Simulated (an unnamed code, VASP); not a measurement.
# HC2 (zigzag C ribbon N=2 H edges): VASP beside the unnamed code

Aim: how closely do two programs agree when they are given the same cell, functional and k mesh? Of the first pair: The structure shown is the start of the unnamed-code relaxation below; VASP solves that cell, so the two are compared at the walk's first step.

Main program and level: unnamed code; plane waves, with VASP 6.6.1 beside it; PBE.

### Step 1. Starting point

The cell holds 6 atoms: 2 H and 4 C. Its edges and angles: a = 11.980 Å, b = 7.000 Å, c = 2.460 Å, α = 90.0°, β = 90.0°, γ = 90.0°. Vacuum lies along a and b. The structure's axis is c.

Structure file:

```cif
data_structure
_symmetry_space_group_name_H-M 'P 1'
_symmetry_Int_Tables_number 1
_cell_length_a 11.9800
_cell_length_b 7.0000
_cell_length_c 2.4595
_cell_angle_alpha 90.000
_cell_angle_beta 90.000
_cell_angle_gamma 90.000
_cell_volume 206.25
loop_
_atom_site_label
_atom_site_type_symbol
_atom_site_fract_x
_atom_site_fract_y
_atom_site_fract_z
_atom_site_occupancy
H1 H 0.29215 0.50000 0.00000 1
H2 H 0.70785 0.50000 0.00000 1
C3 C 0.38147 0.50000 0.00000 1
C4 C 0.61853 0.50000 0.00000 1
C5 C 0.44073 0.50000 0.50000 1
C6 C 0.55927 0.50000 0.50000 1
```

### Step 2. The unnamed code: relaxation, PBE

The unnamed code runs on its default PAW (the set named soft_2) files.

The two programs are compared at the cell with which this relaxation starts, whose forces are those of its first step.

input.yaml

```yaml
crystal:
  lattice:
    - [11.98, 0.0, 0.0]
    - [0.0, 7.0, 0.0]
    - [0.0, 0.0, 2.4595121467]
  atoms:
    - { symbol: H, position: [0.292153589, 0.5, 0.0] }
    - { symbol: C, position: [0.381469115, 0.5, 0.0], spin: 0.5 }
    - { symbol: C, position: [0.618530885, 0.5, 0.0], spin: -0.5 }
    - { symbol: H, position: [0.707846411, 0.5, 0.0] }
    - { symbol: C, position: [0.440734558, 0.5, 0.5] }
    - { symbol: C, position: [0.559265442, 0.5, 0.5] }
magnetization:
  spin_polarized: true
kpoints:
  mp_grid: { grid: [1, 1, 33] }
scf:
  occupations: { method: fermi_dirac, width: 0.05 }
hamiltonian:
  xc: pbe
relax:
  cell: { fix: [a, b, alpha, beta, gamma] }
  max_steps: 60
```

Command:

```bash
dft run input.yaml --threads 4 --pin off --max-ram 16384MiB --backend cpu --events-out ev --progress --plain --runs-dir out
```

Numbers of over 12 decimals in the logs are rounded to 6 here.

What it wrote:

```text
Engine: dft, aarch64-unknown-linux-gnu
Pseudopotentials: kind: paw
Pseudopotential: H, paw, valence charge 1, recommended cutoff 420 eV (normal), H.paw
Pseudopotential: C, paw, valence charge 4, recommended cutoff 420 eV (normal), C.paw
Functional definition: PBE
  parameter kappa = 0.804
  parameter beta = 0.066725
  exchange = pbe_x(kappa = kappa, mu = beta*pi^2/3)
  correlation = pbe_c(beta = beta)
Crystal: 6 atoms, lattice volume = 206.255 Å³
Basis set: ecut = 420 eV, 4019 PW (Γ), exchange–correlation on 162×96×36 points (8 copies of the dense FFT grid, shifted against one another)
Bands: 16, of which v1, the nominal top of the filled ones, is band 9 counted from 1 (8 counted from 0)
Symmetry: 4 space group operations
Space group: Pmm2 (ITA 25), of the structure as read, at distance tolerance 5.9e-5 Å
Magnetic group: BNS 47.251 (UNI 349), of the structure as read, at distance tolerance 5.9e-5 Å
k-points: 17 of 33
Non-local potential: H, projectors of the file, l = 0: 2, l = 1: 1
Non-local potential: C, projectors of the file, l = 0: 2, l = 1: 2, l = 2: 1
PAW form: soft (Blöchl's): semilocal exchange-correlation on the pseudo side does not see the compensation charge
PAW one-centre angular grid: H, 110 points (default); XC on 64 Gauss nodes
PAW one-centre angular grid: C, 110 points (default); XC on 64 Gauss nodes
Initial density: superposition of atomic densities (neutral atoms: chi_scale 0, normalization atom)
Starting moments: Σ|m| = 1 μB on 2 of 6 sites
Starting magnetic order: antiferromagnet; an inversion exchanges its spin sublattices: spin-degenerate at every k-point
Initial wavefunctions: pseudopotential atomic-orbital guess
Functional: x = pbe(κ = 0.804, μ = 0.219515), c = pbe(β = 0.066725)
SCF iter   1: F=—  HF=-1038.607883 eV  |F-HF|=—  |Δ(HF+E_count)|=         —  Δρ=3.28e-2 (↑3.28e-2 ↓3.28e-2)  dr2=9.02e0  dr2_m=7.19e-2  M=-0.000 μB ∫|m|=0.500 μB  β_m=0.30  ethr=3.10e-3  ⟨swp⟩=6.8  Hψ=3524  notcnv=0  defer=15
preconditioner: auto → Resta (q_TF=auto, 1.817 Å⁻¹)  ε∞=1.4  [insulator: Δε(μ)=0.547 eV  Ē_g=15.801 eV  σ=0.050 eV  W_gap=0.99  n_scr=22 (ndim 8)  ℏωp=10.6 eV  f_vac=0.624  D(μ)=0.02/eV (n_scr^D=0)  ε∞_Penn≈1.4  vacuum switching on, ρ_ref=1.8e-2 e/Å³]
spin=Collinear: Resta preconditioning applied to the charge; magnetization (m = ρ↑ − ρ↓) channel mixes plain (no charge-response kernel on spin).
SCF iter   2: F=—  HF=-1036.234003 eV  |F-HF|=—  |Δ(HF+E_count)|=    2.37e0  Δρ=2.04e-2 (↑2.04e-2 ↓2.04e-2)  dr2=3.02e0  dr2_m=3.89e-2  M=-0.000 μB ∫|m|=0.485 μB  β_m=0.30  ethr=3.10e-3  ⟨swp⟩=3.0  Hψ=1364  notcnv=0  defer=72
SCF iter   3: F=—  HF=-1035.164784 eV  |F-HF|=—  |Δ(HF+E_count)|=    1.07e0  Δρ=6.56e-3 (↑6.56e-3 ↓6.56e-3)  dr2=1.40e-1  dr2_m=2.20e-2  M=-0.000 μB ∫|m|=0.466 μB  β_m=0.30  ethr=3.10e-3  ⟨swp⟩=3.6  Hψ=1216  notcnv=0  defer=76
SCF iter   4: F=—  HF=-1035.136082 eV  |F-HF|=—  |Δ(HF+E_count)|=   2.87e-2  Δρ=2.89e-3 (↑2.89e-3 ↓2.89e-3)  dr2=1.17e-2  dr2_m=1.16e-2  M=-0.000 μB ∫|m|=0.460 μB  β_m=0.30  ethr=7.75e-4  ⟨swp⟩=2.2  Hψ=1098  notcnv=0  defer=86
SCF iter   5: F=—  HF=-1035.139729 eV  |F-HF|=—  |Δ(HF+E_count)|=   3.65e-3  Δρ=1.91e-3 (↑1.91e-3 ↓1.91e-3)  dr2=1.56e-3  dr2_m=6.25e-3  M=-0.000 μB ∫|m|=0.457 μB  β_m=0.30  ethr=6.48e-5  ⟨swp⟩=2.3  Hψ=854  notcnv=0  defer=86
SCF iter   6: F=—  HF=-1035.142481 eV  |F-HF|=—  |Δ(HF+E_count)|=   2.75e-3  Δρ=1.36e-3 (↑1.36e-3 ↓1.36e-3)  dr2=2.89e-4  dr2_m=3.38e-3  M=0.000 μB ∫|m|=0.455 μB  β_m=0.30  ethr=8.64e-6  ⟨swp⟩=2.5  Hψ=781  notcnv=0  defer=86
SCF iter   7: F=—  HF=-1035.144004 eV  |F-HF|=—  |Δ(HF+E_count)|=   1.52e-3  Δρ=9.91e-4 (↑9.89e-4 ↓9.91e-4)  dr2=2.07e-5  dr2_m=1.85e-3  M=0.000 μB ∫|m|=0.454 μB  β_m=0.30  ethr=1.61e-6  ⟨swp⟩=2.0  Hψ=764  notcnv=0  defer=86
Mixer restart at iter 7: flushing history
spin-set hold released at iteration 7 (site moments contracting): the magnetisation degrees of freedom join the quasi-Newton model from the next iteration; the mixer history was flushed
SCF iter   8: F=—  HF=-1035.144851 eV  |F-HF|=—  |Δ(HF+E_count)|=   8.47e-4  Δρ=7.32e-4 (↑7.32e-4 ↓7.32e-4)  dr2=7.00e-6  dr2_m=1.01e-3  M=0.000 μB ∫|m|=0.453 μB  β_m=0.65  ethr=1.15e-7  ⟨swp⟩=3.3  Hψ=1022  notcnv=0  defer=86
SCF iter   9: F=—  HF=-1035.145852 eV  |F-HF|=—  |Δ(HF+E_count)|=   1.00e-3  Δρ=6.47e-5 (↑6.47e-5 ↓6.20e-5)  dr2=2.08e-5  dr2_m=4.57e-6  M=0.000 μB ∫|m|=0.451 μB  β_m=0.59  ethr=3.89e-8  ⟨swp⟩=3.6  Hψ=1161  notcnv=0  defer=86
[...]
preconditioner: auto → Resta (q_TF=auto, 1.817 Å⁻¹)  ε∞=1.6  [insulator: Δε(μ)=0.434 eV  Ē_g=13.868 eV  σ=0.050 eV  W_gap=0.97  n_scr=22 (ndim 8)  ℏωp=11.0 eV  f_vac=0.684  D(μ)=0.07/eV (n_scr^D=0)  ε∞_Penn≈1.6  vacuum switching on, ρ_ref=1.4e-2 e/Å³]
spin=Collinear: Resta preconditioning applied to the charge; magnetization (m = ρ↑ − ρ↓) channel mixes plain (no charge-response kernel on spin).
[...]
SCF iter   8: F=-1035.218292 eV  HF=-1035.218292 eV  |F-HF|=6.14e-12  |Δ(HF+E_count)|=  4.23e-10  Δρ=1.10e-7 (↑1.10e-7 ↓7.54e-8)  dr2=1.07e-11  dr2_m=1.50e-11  M=-0.000 μB ∫|m|=0.408 μB  ethr=1.64e-12  ⟨swp⟩=1.6  Hψ=1605  notcnv=0
SCF 5 converged in 8 iterations: F = -1035.218292 eV  dr2 = 1.07e-11
relax step   5: F+E_penalty+E_count = -1035.21829170 eV  Δ(F+E_penalty+E_count) = -5.777e-5 eV  max|allowed force component| = 1.719e-3 eV/Å  Δτ_max = 0.0002 Å  P = +0.025 GPa  Ω = 206.533 Å³  energy of the carried Pulay correction = -2.029e-4 eV  fix = [a, b, alpha, beta, gamma]  reactions: a -0.001, b +0.077 GPa  (8 SCF iters, dr2 threshold 8.29e-9 eV, accepted)
Initial wavefunctions: pseudopotential atomic-orbital guess (no wavefunctions were taken with the density)
iter 1 solved again at ethr=2.01e-7 eV; its pass at ethr=3.10e-3 eV (dr2=3.62e-5 eV) is discarded
SCF iter   1: F=—  HF=-1035.218323 eV  |F-HF|=—  |Δ(HF+E_count)|=         —  Δρ=8.42e-6 (↑8.42e-6 ↓8.42e-6)  dr2=2.09e-8  dr2_m=3.61e-11  M=0.000 μB ∫|m|=0.408 μB  β_m=0.30  ethr=2.01e-7  ⟨swp⟩=3.2  Hψ=5005  notcnv=0
eigensolver tolerance schedule: the retry pair's looser diagonalisation over-reported the residual by 1726.44 of it (diagonalisation noise at 0.13 of the residual, at the tolerance the schedule requests for it); recorded, not acted on — ethr = c·dr2/N_el stays at c = 1.0e-1
preconditioner: auto → Resta (q_TF=auto, 1.817 Å⁻¹)  ε∞=1.6  [insulator: Δε(μ)=0.434 eV  Ē_g=13.873 eV  σ=0.050 eV  W_gap=0.97  n_scr=22 (ndim 8)  ℏωp=11.0 eV  f_vac=0.685  D(μ)=0.07/eV (n_scr^D=0)  ε∞_Penn≈1.6  vacuum switching on, ρ_ref=1.4e-2 e/Å³]
spin=Collinear: Resta preconditioning applied to the charge; magnetization (m = ρ↑ − ρ↓) channel mixes plain (no charge-response kernel on spin).
SCF iter   2: F=—  HF=-1035.218425 eV  |F-HF|=—  |Δ(HF+E_count)|=   1.02e-4  Δρ=5.89e-6 (↑5.89e-6 ↓5.89e-6)  dr2=8.59e-9  dr2_m=2.64e-11  M=0.000 μB ∫|m|=0.408 μB  β_m=0.55  ethr=1.16e-10  ⟨swp⟩=3.0  Hψ=1009  notcnv=0
SCF iter   3: F=—  HF=-1035.218486 eV  |F-HF|=—  |Δ(HF+E_count)|=   6.07e-5  Δρ=1.10e-6 (↑1.10e-6 ↓1.10e-6)  dr2=5.55e-10  dr2_m=8.95e-12  M=-0.000 μB ∫|m|=0.408 μB  β_m=0.63  ethr=4.77e-11  ⟨swp⟩=2.6  Hψ=922  notcnv=0
SCF iter   4: F=—  HF=-1035.218492 eV  |F-HF|=—  |Δ(HF+E_count)|=   6.54e-6  Δρ=2.33e-7 (↑1.71e-7 ↓2.33e-7)  dr2=5.35e-10  dr2_m=4.28e-12  M=0.000 μB ∫|m|=0.408 μB  β_m=0.56  ethr=3.09e-12  ⟨swp⟩=3.1  Hψ=990  notcnv=0
SCF iter   5: F=—  HF=-1035.218492 eV  |F-HF|=—  |Δ(HF+E_count)|=   6.35e-8  Δρ=1.34e-7 (↑1.34e-7 ↓7.57e-8)  dr2=1.49e-10  dr2_m=3.40e-12  M=-0.000 μB ∫|m|=0.408 μB  β_m=0.54  ethr=2.97e-12  ⟨swp⟩=2.1  Hψ=753  notcnv=0
iter 6 met the thresholds in force, and the SCF goes on: an eigenvalue changes by 0.13 meV, over its tolerance of 0.05 meV (output.eigenvalues, Limitations)
SCF iter   6: F=-1035.218493 eV  HF=-1035.218493 eV  |F-HF|=9.60e-10  |Δ(HF+E_count)|=   1.22e-8  Δρ=5.76e-8 (↑5.76e-8 ↓3.62e-8)  dr2=1.57e-11  dr2_m=2.12e-12  M=0.000 μB ∫|m|=0.408 μB  β_m=0.54  ethr=1.00e-12  ⟨swp⟩=4.5  Hψ=1532  notcnv=0
SCF iter   7: F=-1035.218493 eV  HF=-1035.218493 eV  |F-HF|=3.93e-11  |Δ(HF+E_count)|=  9.65e-10  Δρ=2.98e-8 (↑2.98e-8 ↓2.27e-8)  dr2=4.94e-13  dr2_m=1.26e-12  M=0.000 μB ∫|m|=0.408 μB  ethr=1.00e-12  ⟨swp⟩=2.5  Hψ=1766  notcnv=0
SCF 6 converged in 7 iterations: F = -1035.218493 eV  dr2 = 4.94e-13
relax step   6: F+E_penalty+E_count = -1035.21849251 eV  Δ(F+E_penalty+E_count) = -2.008e-4 eV  max|allowed force component| = 1.600e-3 eV/Å  Δτ_max = 0.0000 Å  P = +0.023 GPa  Ω = 206.533 Å³  fix = [a, b, alpha, beta, gamma]  reactions: a -0.004, b +0.084 GPa  stress off target by 1.04e-2 GPa on what of the cell is left free  SCF on the basis re-selected at this cell (its energy is not comparable with the rows above)  (7 SCF iters)
basis re-selected at this cell: Δ(F+E_penalty+E_count) = -2.008e-4 eV, ΔP = -0.002 GPa vs the last step (what re-selecting the basis moved, of the pressure what is left beyond the Pulay correction that the steps carried, after the strain that the cell walked since its last selection, with what the two solves' SCF thresholds leave and, on support functions, any second-order correction that the steps lacked; it is no m [...]
SCF converged after 7 iterations
an eigenvalue changed by more than its tolerance at an iteration that met the thresholds in force, so the SCF went on 1 time: the last check found none over its tolerance
Magnetization: 0.0000 μB (9.0000 up, 9.0000 down)
Absolute magnetization: 0.4079 μB (∫|ρ↑−ρ↓|, with the PAW one-centre terms)
Spin contamination: 0.1013 ħ² per cell (⟨S²⟩ above its minimum at these occupations)
Per-site moments (μB) at R_I (Å): [(-0.00133292, 0.450735), (0.035230, 0.450735), (-0.035230, 0.450735), (0.00133292, 0.450735), (-0.022870, 0.579554), (0.022870, 0.579554)]
Free energy (F): -1035.218493 eV
Harris-Foulkes:  -1035.218493 eV  (|F-HF|=3.93e-11)
Internal energy: -1035.217571 eV  (E = F + TS)
E sigma→0 (E₀):  -1035.218032 eV
Entropy (-TS):   -0.000921 eV (-0.154 meV/atom)
Fermi energy:    -1.875937 eV
--- Per-component energies (eV) ---
  E_band       = -187.849385
  E_kinetic    = 389.039685
  E_local      = -2924.760680  (includes V_loc(G=0)·N_el)
  E_nonlocal   = 112.822101
  E_hartree    = 1261.574116
  E_xc         = -209.093987
  E_vxc        = -259.578189  (∫ρ·V_xc dr)
  E_paw        = -398.434147  (= ΣΔE_a)
  E_vpaw       = -28.517842  (= ΣTr[D̂ρ^β])
  E_aug_tail   = -0.002714  (compensation charges beyond the density's cutoff)
  E_ewald      = 733.638056
  E_smearing   = -0.000921  (= −TS)
  E_closure    = -0.000000  (closes the sum)
  Σ components = -1035.218493   (vs F -1035.218493, Δ=0.00e0)
--- Forces (eV/Å), atoms counted from 1 ---
  atom   1  H     -0.00008618     0.00000000     0.00000000
  atom   2  C      0.00160034    -0.00000000     0.00000000
  atom   3  C     -0.00159167     0.00000000     0.00000000
  atom   4  H      0.00008523    -0.00000000     0.00000000
  atom   5  C     -0.00053164     0.00000000     0.00000000
  atom   6  C      0.00052422    -0.00000000     0.00000000
  max |Σ_I F_I| component: 3.05e-7 eV/Å
--- Stress (GPa, compression-positive) ---
       -0.004280      -0.000000      -0.000000
       -0.000000       0.084138      -0.000000
       -0.000000      -0.000000      -0.010377
  P = ⅓ Tr σ = 0.0232 GPa (0.232 kbar)
--- Relaxed structure (5 steps of the walk, 5 accepted, 1 SCFs on fresh bases) ---
  F+E_penalty+E_count = -1035.21849251 eV   max|allowed force component| = 1.600e-3 eV/Å   (the final SCF, on the basis selected at the relaxed cell)
  cell:  # Å, volume = 206.5326 Å³
    - [11.98, 0.0, 0.0]
    - [0.0, 7.0, 0.0]
    - [0.0, 0.0, 2.462827]
  atoms:
    - { symbol: H, position: [0.291327, 0.500000, 0.0] }
    - { symbol: C, position: [0.382537, 0.500000, 0.0] }
    - { symbol: C, position: [0.617463, 0.500000, 0.0] }
    - { symbol: H, position: [0.708673, 0.500000, 0.0] }
    - { symbol: C, position: [0.439002, 0.500000, 0.5] }
    - { symbol: C, position: [0.560998, 0.500000, 0.5] }
```

Elapsed: 30 s, on 4 threads of Arm Neoverse V1, shared host; peak memory 0.49 GiB.

[end of part 1 of 2]

[Lines on the potential files, build, host, timing and source positions are cut from VASP's logs without a mark.]

[Logs are printed without paths, hosts, clocks, repeated set-up lines and the standing remarks that a program may print on its own settings, such as how far it seeks lower states.]

[Hosts, paths, dates, database ids (printed as entryN), source tags and the programs' standing remarks are cut or masked in the printed files.]

[VASP runs that did not converge can be left out without a line of their own.]
